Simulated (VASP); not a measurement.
Output of a VASP run:

File OSZICAR:
```
       N       E                     dE             d eps       ncg     rms          rms(c)
DAV:   1     0.425482707051E+02    0.42548E+02   -0.57474E+03   400   0.117E+03
DAV:   2    -0.581855147765E+01   -0.48367E+02   -0.45789E+02   550   0.193E+02
DAV:   3    -0.113058377017E+02   -0.54873E+01   -0.54705E+01   642   0.583E+01
DAV:   4    -0.117273788576E+02   -0.42154E+00   -0.42123E+00   652   0.153E+01
DAV:   5    -0.117335646407E+02   -0.61858E-02   -0.61854E-02   580   0.201E+00    0.439E+00
DAV:   6    -0.114210696434E+02    0.31249E+00   -0.73785E-01   420   0.397E+00    0.338E+00
DAV:   7    -0.114178607152E+02    0.32089E-02   -0.21103E-01   544   0.243E+00    0.197E+00
DAV:   8    -0.114393635568E+02   -0.21503E-01   -0.51855E-02   502   0.151E+00    0.608E-01
DAV:   9    -0.114386482235E+02    0.71533E-03   -0.19096E-03   538   0.273E-01    0.306E-01
DAV:  10    -0.114404531306E+02   -0.18049E-02   -0.60086E-03   424   0.441E-01    0.238E-01
DAV:  11    -0.114404028355E+02    0.50295E-04   -0.27120E-04   550   0.108E-01    0.879E-02
DAV:  12    -0.114404247043E+02   -0.21869E-04   -0.61094E-05   476   0.458E-02    0.906E-03
DAV:  13    -0.114404315963E+02   -0.68919E-05   -0.18139E-05   456   0.260E-02    0.133E-02
DAV:  14    -0.114404318912E+02   -0.29499E-06   -0.46723E-07   574   0.599E-03    0.834E-03
DAV:  15    -0.114404319281E+02   -0.36875E-07   -0.32599E-07   468   0.329E-03
   1 F= -.11440432E+02 E0= -.11440432E+02  d E =-.363594E-22
```

File OUTCAR:
```
------------------------ aborting loop because EDIFF is reached ----------------------------------------
  FORCE on cell =-STRESS in cart. coord.  units (eV):
  Direction    XX          YY          ZZ          XY          YZ          ZX
  --------------------------------------------------------------------------------------
  Total       -0.6040206     -0.6040206     -0.6040206      0.0000000      0.0000000      0.0000000
  in kB      -19.0423087    -19.0423087    -19.0423087      0.0000000      0.0000000      0.0000000
  external PRESSURE =     -19.0423087 kB  Pullay stress =       0.0000000 kB
  volume of cell :       50.82
      direct lattice vectors                 reciprocal lattice vectors
     0.000000000  2.939933979  2.939933979    -0.170071846  0.170071846  0.170071846
     2.939933979  0.000000000  2.939933979     0.170071846 -0.170071846  0.170071846
     2.939933979  2.939933979  0.000000000     0.170071846  0.170071846 -0.170071846
 POSITION                                       TOTAL-FORCE (eV/Angst)
 -----------------------------------------------------------------------------------
      1.46997      1.46997      1.46997         0.000000      0.000000     -0.000000
      4.40990      4.40990      4.40990        -0.000000     -0.000000     -0.000000
      0.00000      0.00000      0.00000        -0.000000      0.000000      0.000000
 -----------------------------------------------------------------------------------
    total drift:                                0.000000     -0.000000      0.000000
  FREE ENERGIE OF THE ION-ELECTRON SYSTEM (eV)
  ---------------------------------------------------
  free  energy   TOTEN  =       -11.4404319281 eV

  energy  without entropy=      -11.4404319281  energy(sigma->0) =      -11.44043193
```
(Selected blocks of OUTCAR.)

### POSCAR
```
Li2S
1
    0.0000000000     2.9399339790     2.9399339790
    2.9399339790     0.0000000000     2.9399339790
    2.9399339790     2.9399339790     0.0000000000
Li S
2 1
Direct
  0.2500000000   0.2500000000   0.2500000000
  0.7500000000   0.7500000000   0.7500000000
  0.0000000000   0.0000000000   0.0000000000
```

Problem. Reconstruct the remaining input files.

Solution. Several could match; the one computed here: the input of the run itself, RPBE GGA, plane waves, VASP's PBE PAW potentials (set 64).

**KPOINTS**
```
Automatic mesh
0
Gamma
7 7 7
0 0 0
```

**INCAR**
```
SYSTEM = Li2S
PREC = Accurate; ENCUT = 520; LREAL = .FALSE.
LASPH = .TRUE.
EDIFF = 1E-7; NELM = 100; ALGO = Normal
ISMEAR = 0; SIGMA = 0.05
GGA = RP
ISIF = 2
LWAVE = .FALSE.; LCHARG = .FALSE.
```

POTCAR, in this order: Li_sv S (PBE.64 set). Program: vasp_std.

The compound is Li2S in the antifluorite structure. This cell is one point of a volume scan, at 1.06 of the reference volume.
